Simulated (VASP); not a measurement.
# Al2BiP (CuAu-ordered zincblende type (invented)) (Pmm2) in VASP: single point with PBE

Aim: the single point of Al2BiP (CuAu-ordered zincblende type (invented)) with PBE.

All numbers are computed with VASP 6.6.1; they aren't measurements. Logs are shortened: lines on timing, memory, paths and dates and some standing lists are left out, and cuts for length are marked.

### 1 The cell of the first run

Symmetry: Pmm2, No. 25, orthorhombic system. Conventional cell: a = 4.193 Å, b = 4.214 Å, c = 5.990 Å, α = 90.00°, β = 90.00°, γ = 90.00°. Within 3.3 Å of P (site symmetry mm2) lie 4 Al at 2.46 to 2.47 Å. Within 3.6 Å of Bi (site symmetry mm2) lie 4 Al at 2.71 Å. Al (site symmetry mm2) has 2 P at 2.46 Å and 2 Bi at 2.71 Å within 3.3 Å. Al (site symmetry mm2) has 2 P at 2.47 Å and 2 Bi at 2.71 Å within 3.3 Å.

### 2 Single point, PBE (strain xx of +0.005, then relaxed in part)

INCAR reads:

```
PREC = Accurate
ENCUT = 520
EDIFF = 1E-6
ISMEAR = 0
SIGMA = 0.01
LREAL = F
LASPH = T
NELM = 80
ALGO = Normal
ISIF = 2
LWAVE = F
LCHARG = F
GGA = PE
NBANDS = 21
```

KPOINTS reads:

```
regular mesh
0
Gamma
  8 8 6
```

POSCAR reads:

```
Al2BiP
1.0
    4.2140328428      0.0000000000      0.0000000000
    0.0000000000      4.1930675053      0.0000000000
    0.0000000000      0.0000000000      5.9904316919
P Bi Al
1 1 2
Direct
    0.0000000000      0.0000000000     -0.0002825098
    0.5000000000      0.5000000000      0.4996137962
    0.0000000000      0.5000000000      0.2155110442
    0.5000000000      0.0000000000      0.7851576694
```

Potentials or basis: VASP PAW PBE potentials, release 64 (P, Bi_d, Al).

Run with:

```console
$ cat potpaw_PBE.64/P/POTCAR potpaw_PBE.64/Bi_d/POTCAR potpaw_PBE.64/Al/POTCAR > POTCAR
$ mpirun -np 1 vasp_std > vasp.out
```

OUTCAR:

```text
PREC = Accurate
   ENCUT = 520
   EDIFF = 1E-6
   ISMEAR = 0
   LREAL = F
   LASPH = T
   NELM = 80
   ISIF = 2
   GGA = PE

 ion  position               nearest neighbor table
   1  0.000  0.000  1.000-   3 2.46   3 2.46   4 2.47   4 2.47
   2  0.500  0.500  0.500-   4 2.71   4 2.71   3 2.71   3 2.71
   3  0.000  0.500  0.216-   1 2.46   1 2.46   2 2.71   2 2.71
   4  0.500  0.000  0.785-   1 2.47   1 2.47   2 2.71   2 2.71

  LATTYP: Found a simple orthorhombic cell.
 ALAT       =     4.1930675053
 B/A-ratio  =     1.0050000000
 C/A-ratio  =     1.4286513833

  Lattice vectors:

 A1 = (   0.0000000000,  -4.1930675053,   0.0000000000)
 A2 = (   4.2140328428,   0.0000000000,   0.0000000000)
 A3 = (   0.0000000000,   0.0000000000,   5.9904316919)

Analysis of symmetry for initial positions (statically):
=====================================================================
 Subroutine PRICEL returns:
 Original cell was already a primitive cell.

 Routine SETGRP: Setting up the symmetry group for a
 simple orthorhombic supercell.

 Subroutine GETGRP returns: Found  4 space group operations
 (whereof  4 operations were pure point group operations)
 out of a pool of  8 trial point group operations.

The static configuration has the point symmetry C_2v.

Analysis of symmetry for dynamics (positions and initial velocities):
=====================================================================
 Subroutine PRICEL returns:
 Original cell was already a primitive cell.

 Routine SETGRP: Setting up the symmetry group for a
 simple orthorhombic supercell.

 Subroutine GETGRP returns: Found  4 space group operations
 (whereof  4 operations were pure point group operations)
 out of a pool of  8 trial point group operations.

The dynamic configuration has the point symmetry C_2v.

 Subroutine INISYM returns: Found  4 space group operations
 (whereof  4 operations are pure point group operations),
 and found     1 'primitive' translations

----------------------------------------------------------------------------------------

                                     Primitive cell

  volume of cell :     105.8493

  direct lattice vectors                    reciprocal lattice vectors
     4.214032843  0.000000000  0.000000000     0.237302375  0.000000000  0.000000000
     0.000000000  4.193067505  0.000000000     0.000000000  0.238488886  0.000000000
[... 89 lines left out ...]
   EDIFF  = 0.1E-05   stopping-criterion for ELM
   LREAL  =      F    real-space projection
   EDIFFG = 0.1E-04   stopping-criterion for IOM
   NSW    =      0    number of steps for IOM
   IBRION =     -1    ionic relax: 0-MD 1-quasi-New 2-CG
   NFREE  =      0    steps in history (QN), initial steepest desc. (CG)
   ISIF   =      2    stress and relaxation
   ISYM   =      2    0-nonsym 1-usesym 2-fastsym
   POTIM  = 0.5000    time-step for ionic-motion
   TEBEG  =    0.0;   TEEND  =   0.0 temperature during run
   PSTRESS=    0.0 pullay stress
   NELECT =      26.0000    total number of electrons
   NUPDOWN=      -1.0000    fix difference up-down
   EMIN   =  10.00;   EMAX   =-10.00  energy-range for DOS
   EFERMI =   0.00;   METHOD = LEGACY
   ISMEAR =     0;   SIGMA  =   0.01  broadening in eV -4-tet -1-fermi 0-gaus
   EFERMI_NEDOS =   21; number of points for ismear=-14 and -15
   IALGO  =     38    algorithm
   IMIX   =      4    mixing-type and parameters
     AMIX     =   0.40;   BMIX     =  1.00
     AMIX_MAG =   1.60;   BMIX_MAG =  1.00
  volume/ion in A,a.u.               =      26.46       178.58
  Fermi-wavevector in a.u.,A,eV,Ry     =   1.025266  1.937472 14.302047  1.051171
  Thomas-Fermi vector in A             =   2.159097
   LORBIT       =      0    0 simple, 1 ext, 2 COOP (PROOUT), +10 PAW based schemes
   GGA     = PE    functional components
   LHFCALC =     F    Hartree Fock is set to
   AEXX    =    0.0000 exact exchange contribution
   IVDW    =     0    specifies the selected vdW correction
   LEPSILON=     F    determine dielectric tensor
   LRPA    =     F    only Hartree local field effects (RPA)
 non-spin polarized calculation
 Gauss-broadening in eV      SIGMA  =   0.01
  energy-cutoff  :      520.00
  volume of cell :      105.85
 maximum number of plane-waves:      2868
 NGX is ok and might be reduce to    32
   NGX = 15   NGY = 15   NGZ = 23

 number of electron      26.0000002 magnetization

 Free energy of the ion-electron system (eV)
  ---------------------------------------------------
  ext. energy  EPLUGINS =         0.00000000
  ---------------------------------------------------
  free energy    TOTEN  =       -17.42681851 eV

  energy without entropy =      -17.42681850  energy(sigma->0) =      -17.42681851

 E-fermi :   4.9776     XC(G=0):  -8.8480

 val. band max:        4.9482357354   @ k =   0.0000   0.0000   0.0000
 cond. band min:       5.0070543621   @ k =   0.0000   0.0000   0.0000
 fundamental gap:      0.0588186267
 Fermi energy:         4.9776447305

 k-point     1 :       0.0000    0.0000    0.0000
  band No.  band energies     occupation
      1     -17.0929      2.00000
      2     -17.0921      2.00000
      3     -17.0859      2.00000
      4     -17.0694      2.00000
      5     -17.0286      2.00000
      6      -6.9957      2.00000
[... 565 lines left out ...]
     20      12.4883      0.00000
     21      13.6416      0.00000

 [... further k-points ...]

------------------------ aborting loop because EDIFF is reached ----------------------------------------

  FORCE on cell =-STRESS in cart. coord.  units (eV):
  Direction    XX          YY          ZZ          XY          YZ          ZX
  --------------------------------------------------------------------------------------
  -------------------------------------------------------------------------------------
  Total       -0.4008445     -0.1202096     -0.1803780      0.0000000      0.0000000      0.0000000
  in kB       -6.0673439     -1.8195409     -2.7302746      0.0000000      0.0000000      0.0000000
  external PRESSURE =      -3.5390532 kB  Pullay stress =       0.0000000 kB

 VOLUME and BASIS-vectors are now :
 -----------------------------------------------------------------------------
  energy-cutoff  :      520.00
  volume of cell :      105.85
      direct lattice vectors                 reciprocal lattice vectors
     4.214032843  0.000000000  0.000000000     0.237302375  0.000000000  0.000000000
     0.000000000  4.193067505  0.000000000     0.000000000  0.238488886  0.000000000
     0.000000000  0.000000000  5.990431692     0.000000000  0.000000000  0.166932878

 POSITION                                       TOTAL-FORCE (eV/Angst)
 -----------------------------------------------------------------------------------
      0.00000      0.00000      5.98874         0.000000      0.000000      0.000140
      2.10702      2.09653      2.99290         0.000000      0.000000      0.000178
      0.00000      2.09653      1.29100         0.000000      0.000000      0.002043
      2.10702      0.00000      4.70343         0.000000      0.000000     -0.002360
 -----------------------------------------------------------------------------------
    total drift:                                0.000000      0.000000      0.000078

  FREE ENERGIE OF THE ION-ELECTRON SYSTEM (eV)
  ---------------------------------------------------
  free  energy   TOTEN  =       -17.4268185087 eV

  energy  without entropy=      -17.4268185035  energy(sigma->0) =      -17.42681851
```

OSZICAR:

```text
N       E                     dE             d eps       ncg     rms          rms(c)
DAV:   1     0.170817518639E+03    0.17082E+03   -0.11726E+04  4200   0.113E+03
DAV:   2    -0.282322145936E+01   -0.17364E+03   -0.16693E+03  4378   0.283E+02
DAV:   3    -0.173582139377E+02   -0.14535E+02   -0.14307E+02  5335   0.871E+01
DAV:   4    -0.178137719683E+02   -0.45556E+00   -0.45500E+00  5504   0.168E+01
DAV:   5    -0.178292285476E+02   -0.15457E-01   -0.15456E-01  5894   0.284E+00    0.467E+00
DAV:   6    -0.174722287189E+02    0.35700E+00   -0.56488E-01  4911   0.298E+00    0.265E+00
DAV:   7    -0.174277733801E+02    0.44455E-01   -0.31684E-01  5128   0.251E+00    0.133E+00
DAV:   8    -0.174256453015E+02    0.21281E-02   -0.30002E-02  5326   0.104E+00    0.259E-01
DAV:   9    -0.174263931663E+02   -0.74786E-03   -0.59616E-03  4915   0.385E-01    0.979E-02
DAV:  10    -0.174267470020E+02   -0.35384E-03   -0.85030E-04  5278   0.136E-01    0.394E-02
DAV:  11    -0.174268063686E+02   -0.59367E-04   -0.15700E-04  4971   0.697E-02    0.165E-02
DAV:  12    -0.174268167378E+02   -0.10369E-04   -0.28813E-05  5224   0.336E-02    0.457E-03
DAV:  13    -0.174268183836E+02   -0.16457E-05   -0.40184E-06  4817   0.127E-02    0.162E-03
DAV:  14    -0.174268185087E+02   -0.12510E-06   -0.21278E-07  3108   0.304E-03
   1 F= -.17426819E+02 E0= -.17426819E+02  d E =-.515084E-08
```

stdout:

```text
POSCAR found type information on POSCAR P BiAl
 POSCAR found :  3 types and       4 ions
 scaLAPACK will be used
 LDA part: xc-table for (Slater+PW92), standard interpolation
 POSCAR, INCAR and KPOINTS ok, starting setup
 FFT: planning ... GRIDC
 FFT: planning ... GRID_SOFT
 FFT: planning ... GRID
 WAVECAR not read
 entering main loop
```

Wall time 2.2 min (1 thread of Intel Xeon Platinum 8259CL at 2.50GHz (Skylake/Cascade Lake), shared host); peak memory 0.36 GiB.

Results:

| Quantity | Value |
| --- | --- |
| Free energy | -17.4268 eV |
| Pressure | -0.4 GPa |
| Band gap on the k mesh | 0.06 eV, direct |

Forces on the atoms (eV/Å):
```
P    0.000  0.000  0.000
Bi   0.000  0.000  0.000
Al   0.000  0.000  0.002
Al   0.000  0.000 -0.002
```

Stress tensor (GPa, compression positive):
```
-0.61  0.00  0.00
 0.00 -0.18  0.00
 0.00  0.00 -0.27
```

Levels at points of the mesh, in eV from the valence-band top:
| k point | band 10 | band 11 | band 12 | band 13 | band 14 | band 15 | band 16 | band 17 |
| --- | --- | --- | --- | --- | --- | --- | --- | --- |
| (0.00, 0.00, 0.00) | -2.93 | -0.53 | -0.05 | 0.00 | 0.06 | 1.13 | 1.43 | 3.21 |
| (0.50, 0.00, 0.00) | -3.17 | -3.15 | -2.36 | -0.32 | 1.66 | 3.14 | 3.89 | 4.38 |
| (0.00, 0.50, 0.00) | -3.16 | -3.15 | -2.38 | -0.37 | 1.61 | 3.08 | 3.85 | 4.35 |
| (0.50, 0.50, 0.00) | -2.91 | -2.51 | -2.51 | -2.15 | 0.14 | 1.44 | 1.45 | 1.53 |
| (0.00, 0.00, 0.50) | -2.73 | -2.69 | -0.83 | -0.77 | 1.14 | 1.47 | 3.19 | 3.25 |
| (0.50, 0.00, 0.50) | -2.34 | -1.37 | -1.26 | -0.14 | 0.72 | 1.16 | 3.30 | 3.37 |
| (0.00, 0.50, 0.50) | -2.36 | -1.38 | -1.27 | -0.19 | 0.67 | 1.13 | 3.30 | 3.34 |
| (0.50, 0.50, 0.50) | -3.35 | -3.34 | -3.20 | -3.09 | 3.49 | 3.82 | 4.20 | 4.22 |

Caveat: the cell differs from its parent crystal (strain xx of +0.005, then relaxed in part); spin-orbit coupling is left out, which moves the levels of the heavy elements. A k mesh can miss the band edges.
